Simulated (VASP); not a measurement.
**How U changes FeNi3 (Awaruite)**

Wanted: how far the results for FeNi3 (Awaruite) hang on the Hubbard correction. The start is a cell from a database of measured crystal structures.

Calculated with VASP 6.6.1; LDA, spin-polarised from a ferromagnetic start; plane waves and PAW (Ni, Fe), in the first sound run; inputs show where later runs differ.

**1. The starting structure**

Symmetry: Pm-3m, No. 221, cubic system. The conventional cell has a = 3.545 Å, b = 3.545 Å, c = 3.545 Å, α = 90.00°, β = 90.00°, γ = 90.00°. Nearest to Ni lie 8 Ni at 2.51 Å and 4 Fe at 2.51 Å. Fe has 12 Ni at 2.51 Å nearest. Farther neighbours are not listed.

**2. Series over U, start order fm, U 0**

U penalises partly filled orbitals; repeating the run over U shows how far moments and gap depend on it.

Input file INCAR:

```
SYSTEM = FeNi3
PREC = Accurate
ENCUT = 350
EDIFF = 1E-06
NELM = 150
ISMEAR = 1
SIGMA = 0.05
LREAL = .FALSE.
ALGO = Normal
GGA = CA
NBANDS = 33
ISPIN = 2
MAGMOM = 1 1 1 3
LASPH = .TRUE.
LMAXMIX = 4
LORBIT = 11
LWAVE = .FALSE.
LCHARG = .FALSE.
AMIX = 0.2
BMIX = 1E-04
AMIX_MAG = 0.8
BMIX_MAG = 1E-04
NEDOS = 1200
```

Input file POSCAR:

```
FeNi3
1.0
    3.5450000000      0.0000000000      0.0000000000
    0.0000000000      3.5450000000      0.0000000000
    0.0000000000      0.0000000000      3.5450000000
Ni Fe
3 1
Direct
    0.5000000000      0.5000000000      0.0000000000
    0.5000000000      0.0000000000      0.5000000000
    0.0000000000      0.5000000000      0.5000000000
    0.0000000000      0.0000000000      0.0000000000
```

Input file KPOINTS:

```
Automatic mesh
0
Gamma
5 5 5
0 0 0
```

Potentials, in the order of the species: Ni and Fe (LDA family, release 64).

Command:

```
$ mpirun -np 1 vasp_std
```

The program printed:

```text
[banner, memory and clock lines left out]
running    1 mpi-ranks, on    1 nodes
 distrk:  each k-point on    1 cores,    1 groups
 distr:  one band on    1 cores,    1 groups

 POSCAR found type information on POSCAR NiFe
 POSCAR found :  2 types and       4 ions
 LDA part: xc-table for (Slater(with rela. corr.)+CA(PZ))
 , standard interpolation
 POSCAR, INCAR and KPOINTS ok, starting setup
 FFT: planning ... GRIDC
 FFT: planning ... GRID_SOFT
 FFT: planning ... GRID
 WAVECAR not read
 entering main loop
       N       E                     dE             d eps       ncg     rms          rms(c)
DAV:   1     0.201840640595E+03    0.20184E+03   -0.12726E+04  1440   0.123E+03
DAV:   2    -0.202137486852E+02   -0.22205E+03   -0.20682E+03  1328   0.262E+02
DAV:   3    -0.333943955770E+02   -0.13181E+02   -0.12560E+02  1450   0.845E+01
DAV:   4    -0.335833145611E+02   -0.18892E+00   -0.18874E+00  1506   0.111E+01
DAV:   5    -0.335898269794E+02   -0.65124E-02   -0.65121E-02  1842   0.169E+00    0.210E+01
DAV:   6    -0.293411434178E+02    0.42487E+01   -0.68855E+00  1489   0.420E+01    0.103E+01
DAV:   7    -0.296583517062E+02   -0.31721E+00   -0.21055E+00  1899   0.280E+01    0.125E+01
DAV:   8    -0.291140699276E+02    0.54428E+00   -0.10360E+00  1801   0.207E+01    0.625E+00
DAV:   9    -0.290611409751E+02    0.52929E-01   -0.70878E-02  1789   0.389E+00    0.388E+00
DAV:  10    -0.290456340283E+02    0.15507E-01   -0.28968E-02  1552   0.432E+00    0.244E+00
DAV:  11    -0.290298668643E+02    0.15767E-01   -0.13707E-02  1810   0.270E+00    0.263E-01
DAV:  12    -0.290299532821E+02   -0.86418E-04   -0.16129E-03  1647   0.334E-01    0.175E-01
DAV:  13    -0.290300459707E+02   -0.92689E-04   -0.34488E-04  1555   0.487E-01    0.103E-01
DAV:  14    -0.290300239742E+02    0.21996E-04   -0.69076E-05  1836   0.181E-01    0.327E-02
DAV:  15    -0.290300221759E+02    0.17983E-05   -0.78489E-06  1466   0.254E-02    0.113E-02
DAV:  16    -0.290300221072E+02    0.68728E-07   -0.97770E-07   880   0.144E-02
   1 F= -.29030022E+02 E0= -.29029656E+02  d E =-.109732E-02  mag=     4.8638
```

Elapsed: 34 s, on 1 MPI rank of AMD EPYC 7R43, shared host; peak memory 0.1 GiB.

Lines that name or quote the potential files are left out of all logs, and their timing lines are given in words.

Parts of OUTCAR (step 2):

```text
ion  position               nearest neighbor table
   1  0.500  0.500  0.000-   2 2.51   3 2.51   4 2.51   2 2.51   3 2.51   2 2.51   4 2.51   2 2.51
                             3 2.51   4 2.51   3 2.51   4 2.51
   2  0.500  0.000  0.500-   1 2.51   3 2.51   4 2.51   1 2.51   4 2.51   1 2.51   3 2.51   1 2.51
                             3 2.51   4 2.51   4 2.51   3 2.51
   3  0.000  0.500  0.500-   1 2.51   2 2.51   4 2.51   1 2.51   4 2.51   2 2.51   4 2.51   4 2.51
                             1 2.51   2 2.51   1 2.51   2 2.51
   4  0.000  0.000  0.000-   1 2.51   2 2.51   3 2.51   2 2.51   3 2.51   1 2.51   3 2.51   3 2.51
                             1 2.51   2 2.51   2 2.51   1 2.51

  LATTYP: Found a simple cubic cell.
 ALAT       =     3.5450000000

 Subroutine GETGRP returns: Found 48 space group operations
 (whereof 48 operations were pure point group operations)

The static configuration has the point symmetry O_h .

 Found     10 irreducible k-points:

   k-points           NKPTS =     10   k-points in BZ     NKDIM =     10   number of bands    NBANDS=     33

   dimension x,y,z NGX =    24 NGY =   24 NGZ =   24
   dimension x,y,z NGXF=    48 NGYF=   48 NGZF=   48

   ENCUT  =  350.0 eV  25.72 Ry    5.07 a.u.   5.41  5.41  5.41*2*pi/ulx,y,z

   NELECT =      38.0000    total number of electrons

 k-points in reciprocal lattice and weights: Automatic mesh
   0.00000000  0.00000000  0.00000000       0.008
   0.20000000  0.00000000  0.00000000       0.048
   0.40000000  0.00000000  0.00000000       0.048
   0.20000000  0.20000000  0.00000000       0.096
   0.40000000  0.20000000  0.00000000       0.192
   0.40000000  0.40000000  0.00000000       0.096
   0.20000000  0.20000000  0.20000000       0.064
   0.40000000  0.20000000  0.20000000       0.192
   0.40000000  0.40000000  0.20000000       0.192
   0.40000000  0.40000000  0.40000000       0.064

 average (electrostatic) potential at core
       1 -82.9175       2 -82.9175       3 -82.9175       4 -41.9614

 E-fermi :   8.2387

 spin component 1
 k-point     1 :       0.0000    0.0000    0.0000
  band No.  band energies     occupation
    ...
     17       7.6702      1.00000
     18       7.6702      1.00000
     19       7.6977      1.00000
     20       7.6977      1.00000
     21       7.6977      1.00000
     22      10.4874      0.00000
     23      10.4874      0.00000
     24      10.4874      0.00000
     25      17.1467      0.00000
     26      17.1467      0.00000
    ...

 k-point     2 :       0.2000    0.0000    0.0000
  band No.  band energies     occupation
    ...
     17       7.4304      1.00000
     18       7.4304      1.00000
     19       7.4404      1.00000
     20       7.6707      1.00000
     21       7.6982      1.00000
     22       8.5091     -0.00000
     23      11.8249      0.00000
     24      11.8249      0.00000
     25      17.2780      0.00000
     26      17.5423      0.00000
    ...

 k-point     3 :       0.4000    0.0000    0.0000
  band No.  band energies     occupation
    ...
     18       6.8485      1.00000
     19       6.9729      1.00000
     20       7.2857      1.00000
     21       7.6713      1.00000
     22       7.6988      1.00000
     23      14.3300      0.00000
     24      14.3300      0.00000
     25      17.2873      0.00000
     26      17.2873      0.00000
     27      17.7395      0.00000
    ...

 k-point     4 :       0.2000    0.2000    0.0000
  band No.  band energies     occupation
    ...
     17       7.2629      1.00000
     18       7.2996      1.00000
     19       7.4226      1.00000
     20       7.4251      1.00000
     21       7.5198      1.00000
     22       9.7535      0.00000
     23       9.8545      0.00000
     24      12.8376      0.00000
     25      16.8406      0.00000
     26      17.8656      0.00000
    ...

 k-point     5 :       0.4000    0.2000    0.0000
  band No.  band energies     occupation
    ...
     18       6.9190      1.00000
     19       7.2203      1.00000
     20       7.4028      1.00000
     21       7.4497      1.00000
     22       7.8725      1.00000
     23      11.7285      0.00000
     24      14.0221      0.00000
     25      15.0977      0.00000
     26      17.9513      0.00000
     27      18.3258      0.00000
    ...

 k-point     6 :       0.4000    0.4000    0.0000
  band No.  band energies     occupation
    ...
     17       6.6523      1.00000
     18       6.8246      1.00000
     19       6.9126      1.00000
     20       7.0507      1.00000
     21       7.8894      1.00000
     22       9.1238     -0.00000
     23       9.2370     -0.00000
     24      11.0823      0.00000
     25      17.0407      0.00000
     26      19.2390      0.00000
    ...

  Total       -4.8114600     -4.8114600     -4.8114600      0.0000000      0.0000000      0.0000000
  in kB     -173.0369068   -173.0369068   -173.0369068      0.0000000      0.0000000      0.0000000
  external PRESSURE =    -173.0369068 kB  Pullay stress =       0.0000000 kB

  energy-cutoff  :      350.00
  volume of cell :       44.55
      direct lattice vectors                 reciprocal lattice vectors
     3.545000000  0.000000000  0.000000000     0.282087447  0.000000000  0.000000000
     0.000000000  3.545000000  0.000000000     0.000000000  0.282087447  0.000000000
     0.000000000  0.000000000  3.545000000     0.000000000  0.000000000  0.282087447

 POSITION                                       TOTAL-FORCE (eV/Angst)
 -----------------------------------------------------------------------------------
      1.77250      1.77250      0.00000         0.000000      0.000000      0.000000
      1.77250      0.00000      1.77250         0.000000      0.000000      0.000000
      0.00000      1.77250      1.77250         0.000000      0.000000      0.000000
      0.00000      0.00000      0.00000         0.000000      0.000000      0.000000
 -----------------------------------------------------------------------------------
    total drift:                                0.000000     -0.000000     -0.000000

  FREE ENERGIE OF THE ION-ELECTRON SYSTEM (eV)
  ---------------------------------------------------
  free  energy   TOTEN  =       -29.0300221072 eV

  energy  without entropy=      -29.0289247917  energy(sigma->0) =      -29.02965634

 total charge
# of ion       s       p       d       tot
------------------------------------------
    1        0.507   0.505   8.324   9.336
    2        0.507   0.505   8.324   9.336
    3        0.507   0.505   8.324   9.336
    4        0.475   0.494   6.135   7.104
--------------------------------------------------
tot          1.997   2.009  31.106  35.112

 magnetization (x)
# of ion       s       p       d       tot
------------------------------------------
    1       -0.010  -0.032   0.713   0.670
    2       -0.010  -0.032   0.713   0.670
    3       -0.010  -0.032   0.713   0.670
    4        0.009   0.004   2.820   2.834
--------------------------------------------------
tot         -0.022  -0.093   4.959   4.844

[... 6 further parts left out ...]
```

The magnetic state follows from one typed start and may not be the lowest. The k-mesh is coarse for a metal.

This step gave:

* electronic cycles: 16
* electrons: 38
* free energy (TOTEN): -29.03 eV
* energy at zero smearing: -29.03 eV
* Fermi energy: 8.239 eV
* moment of the cell, from the last line of the log: 4.864 μB
* labelled metallic, from the levels on this mesh: yes

Spin moment in the PAW sphere by atom:

```
atom  spin moment in the PAW sphere (μB)
 Ni1                                0.67
 Ni2                                0.67
 Ni3                                0.67
 Fe4                                2.83
```

Energy at zero smearing: -29.02966 eV.

**3. Series over U, start order AFM, U 0**

This step: LDA, spin-polarised from a ferrimagnetic start; plane waves and PAW (Ni, Fe) (VASP 6.6.1).

Changes to INCAR since step 2:

```diff
@@ -12,3 +12,3 @@
 ISPIN = 2
-MAGMOM = 1 1 1 3
+MAGMOM = 1 -1 1 -3
 LASPH = .TRUE.
```

POSCAR is that of step 2.

KPOINTS is that of step 2.

Command:

```
$ mpirun -np 1 vasp_std
```

The program printed:

```text
[... set-up lines as in an earlier step ...]
 entering main loop
       N       E                     dE             d eps       ncg     rms          rms(c)
DAV:   1     0.197532999531E+03    0.19753E+03   -0.12773E+04  2584   0.123E+03
DAV:   2    -0.199682848893E+02   -0.21750E+03   -0.20352E+03  2388   0.261E+02
DAV:   3    -0.329471546845E+02   -0.12979E+02   -0.12465E+02  2672   0.834E+01
DAV:   4    -0.331381480923E+02   -0.19099E+00   -0.19074E+00  2614   0.110E+01
DAV:   5    -0.331446711822E+02   -0.65231E-02   -0.65227E-02  3397   0.167E+00    0.224E+01
DAV:   6    -0.295910694518E+02    0.35536E+01   -0.10195E+01  2713   0.478E+01    0.186E+01
DAV:   7    -0.308867690497E+02   -0.12957E+01   -0.13320E+01  3014   0.637E+01    0.186E+01
DAV:   8    -0.290398366638E+02    0.18469E+01   -0.31563E+00  3474   0.238E+01    0.909E+00
DAV:   9    -0.290449340529E+02   -0.50974E-02   -0.16661E-01  3394   0.680E+00    0.690E+00
DAV:  10    -0.290721644301E+02   -0.27230E-01   -0.12793E-01  3207   0.942E+00    0.507E+00
DAV:  11    -0.290187676309E+02    0.53397E-01   -0.18105E-01  3218   0.116E+01    0.502E+00
DAV:  12    -0.290387688915E+02   -0.20001E-01   -0.53429E-02  3002   0.594E+00    0.208E+00
DAV:  13    -0.290307286191E+02    0.80403E-02   -0.41142E-02  3462   0.548E+00    0.187E+00
DAV:  14    -0.290309502839E+02   -0.22166E-03   -0.99279E-03  3104   0.229E+00    0.101E+00
DAV:  15    -0.290301381313E+02    0.81215E-03   -0.24120E-03  3968   0.130E+00    0.287E-01
DAV:  16    -0.290300076544E+02    0.13048E-03   -0.92510E-04  3911   0.441E-01    0.694E-02
DAV:  17    -0.290300082915E+02   -0.63710E-06   -0.78407E-05  3202   0.134E-01    0.751E-02
DAV:  18    -0.290300136487E+02   -0.53571E-05   -0.19833E-05  2911   0.121E-01    0.491E-02
DAV:  19    -0.290300209714E+02   -0.73228E-05   -0.40478E-06  2282   0.448E-02    0.205E-02
DAV:  20    -0.290300221712E+02   -0.11998E-05   -0.14514E-06  1461   0.287E-02    0.385E-03
DAV:  21    -0.290300222274E+02   -0.56158E-07   -0.47567E-07  1258   0.598E-03
   1 F= -.29030022E+02 E0= -.29029658E+02  d E =-.109259E-02  mag=    -4.8641
```

Wall time 86 s (1 MPI rank); peak memory 0.11 GiB.

From OUTCAR (step 3):

```text
The static configuration has the point symmetry O_h .

 Found     18 irreducible k-points:

   k-points           NKPTS =     18   k-points in BZ     NKDIM =     18   number of bands    NBANDS=     33

   NELECT =      38.0000    total number of electrons

 E-fermi :   8.2384

 spin component 1
 k-point     1 :       0.0000    0.0000    0.0000
  band No.  band energies     occupation
    ...
      8       6.6459      1.00000
      9       6.6459      1.00000
     10       6.6459      1.00000
     11       7.7202      1.00000
     12       7.7202      1.00000
     13       8.2562      0.21871
     14       8.5030     -0.00000
     15       8.5030     -0.00000
     16       8.5030     -0.00000
     17       9.1660     -0.00000
    ...

 k-point     2 :       0.2000    0.0000    0.0000
  band No.  band energies     occupation
    ...
     11       7.5282      1.00000
     12       7.6890      1.00000
     13       7.6890      1.00000
     14       7.7621      1.00000
     15       8.0690      1.00001
     16       8.5036     -0.00000
     17       8.5923     -0.00000
     18       8.8776     -0.00000
     19       8.8776     -0.00000
     20       9.0266     -0.00000
    ...

 k-point     3 :       0.0000    0.2000    0.0000
  band No.  band energies     occupation
    ...
     11       7.5282      1.00000
     12       7.6890      1.00000
     13       7.6890      1.00000
     14       7.7621      1.00000
     15       8.0690      1.00001
     16       8.5036     -0.00000
     17       8.5923     -0.00000
     18       8.8776     -0.00000
     19       8.8776     -0.00000
     20       9.0266     -0.00000
    ...

 k-point     4 :       0.4000    0.0000    0.0000
  band No.  band energies     occupation
    ...
     12       7.2112      1.00000
     13       7.2119      1.00000
     14       7.2119      1.00000
     15       7.5457      1.00000
     16       7.8851      1.00000
     17       8.2574      0.20352
     18       8.2574      0.20331
     19       8.5043     -0.00000
     20       8.7206     -0.00000
     21       8.8153     -0.00000
    ...

  Total       -4.7567888     -4.7568999     -4.7567888     -0.0000000      0.0000000      0.0000000
  in kB     -171.0707408   -171.0747345   -171.0707408     -0.0000000      0.0000000      0.0000000
  external PRESSURE =    -171.0720720 kB  Pullay stress =       0.0000000 kB

  FREE ENERGIE OF THE ION-ELECTRON SYSTEM (eV)
  ---------------------------------------------------
  free  energy   TOTEN  =       -29.0300222274 eV

  energy  without entropy=      -29.0289296332  energy(sigma->0) =      -29.02965803

 total charge
# of ion       s       p       d       tot
------------------------------------------
    1        0.507   0.505   8.324   9.336
    2        0.507   0.505   8.324   9.336
    3        0.507   0.505   8.324   9.336
    4        0.475   0.494   6.134   7.104
--------------------------------------------------
tot          1.997   2.009  31.106  35.112

 magnetization (x)
# of ion       s       p       d       tot
------------------------------------------
    1        0.010   0.032  -0.713  -0.670
    2        0.010   0.032  -0.713  -0.670
    3        0.010   0.032  -0.713  -0.670
    4       -0.009  -0.004  -2.820  -2.834
--------------------------------------------------
tot          0.022   0.093  -4.959  -4.844

[... 7 parts as in an earlier step ...]

[... 10 further parts left out ...]
```

Numbers from this step:

```yaml
electronic_cycles: 21
fermi_energy: 8.238 eV
moment_of_the_cell_from_the_last_line_of_the_log: -4.864 μB
```

Spin moment in the PAW sphere by atom:

```
atom  spin moment in the PAW sphere (μB)
 Ni1                               -0.67
 Ni2                               -0.67
 Ni3                               -0.67
 Fe4                               -2.83
```

Energy at zero smearing: -29.02966 eV.

The run ends at a pressure of -17.11 GPa.

**4. Series over U, start order fm, U 2**

This step: LDA, DFT+U (Fe d 2 eV, Ni d 2 eV), spin-polarised from a ferromagnetic start; plane waves and PAW (Ni, Fe) (VASP 6.6.1).

Changes to INCAR since step 3:

```diff
@@ -12,3 +12,9 @@
 ISPIN = 2
-MAGMOM = 1 -1 1 -3
+MAGMOM = 1 1 1 3
+LDAU = .TRUE.
+LDAUTYPE = 2
+LDAUL = 2 2
+LDAUU = 2 2
+LDAUJ = 0 0
+LDAUPRINT = 1
 LASPH = .TRUE.
```

POSCAR is that of step 3.

KPOINTS is that of step 3.

Command:

```
$ mpirun -np 1 vasp_std
```

The program printed:

```text
[... set-up lines as in an earlier step ...]
 entering main loop
       N       E                     dE             d eps       ncg     rms          rms(c)
DAV:   1     0.208484836695E+03    0.20848E+03   -0.12817E+04  1440   0.123E+03
DAV:   2    -0.129204887508E+02   -0.22141E+03   -0.20578E+03  1320   0.260E+02
DAV:   3    -0.273020229970E+02   -0.14382E+02   -0.13801E+02  1458   0.881E+01
DAV:   4    -0.275049820572E+02   -0.20296E+00   -0.20279E+00  1507   0.113E+01
[...]
DAV:  14    -0.237143090258E+02   -0.14269E-04   -0.66519E-05  1873   0.970E-02    0.485E-02
DAV:  15    -0.237143243744E+02   -0.15349E-04   -0.23208E-05  2075   0.648E-02    0.299E-02
DAV:  16    -0.237143237952E+02    0.57912E-06   -0.72899E-06  1386   0.574E-02
   1 F= -.23714324E+02 E0= -.23714403E+02  d E =0.237461E-03  mag=     4.8642
```

It took 40 s on 1 MPI rank; peak memory 0.1 GiB.

Parts of OUTCAR (step 4):

```text
  Total       -5.4286661     -5.4286661     -5.4286661      0.0000000      0.0000000     -0.0000000
  in kB     -195.2337931   -195.2337931   -195.2337931      0.0000000      0.0000000     -0.0000000
  external PRESSURE =    -195.2337931 kB  Pullay stress =       0.0000000 kB

  FREE ENERGIE OF THE ION-ELECTRON SYSTEM (eV)
  ---------------------------------------------------
  free  energy   TOTEN  =       -23.7143237952 eV

  energy  without entropy=      -23.7145612558  energy(sigma->0) =      -23.71440295

 magnetization (x)
# of ion       s       p       d       tot
------------------------------------------
    1       -0.017  -0.049   0.660   0.594
    2       -0.017  -0.049   0.660   0.594
    3       -0.017  -0.049   0.660   0.594
    4        0.007  -0.005   3.135   3.136
--------------------------------------------------
tot         -0.044  -0.152   5.114   4.917

[... 3 parts as in an earlier step ...]

[... 1 further part left out ...]
[key lines of the parts left out:]
E-fermi :   8.1553
```

A U on the itinerant d states of such a compound is hard to justify; it moves the bands at the Fermi level and favours large moments.

Spin moment in the PAW sphere by atom:

```
atom  spin moment in the PAW sphere (μB)
 Ni1                                0.59
 Ni2                                0.59
 Ni3                                0.59
 Fe4                                3.14
```

Energy at zero smearing: -23.71440 eV.

(Continued in part 2 of 2.)

[Lines on the potential files, build, host, timing and source positions are cut from VASP's logs without a mark.]

[Logs are printed without paths, hosts, clocks, repeated set-up lines and the standing remarks that a program may print on its own settings, such as how far it seeks lower states.]

[Hosts, paths, dates, database ids (printed as entryN), source tags and the programs' standing remarks are cut or masked in the printed files.]

[In band tables of VASP the shares of atoms and orbitals are scaled to a sum of 1 inside the atoms' spheres.]

[Runs that stopped without an error message from VASP are left out.]
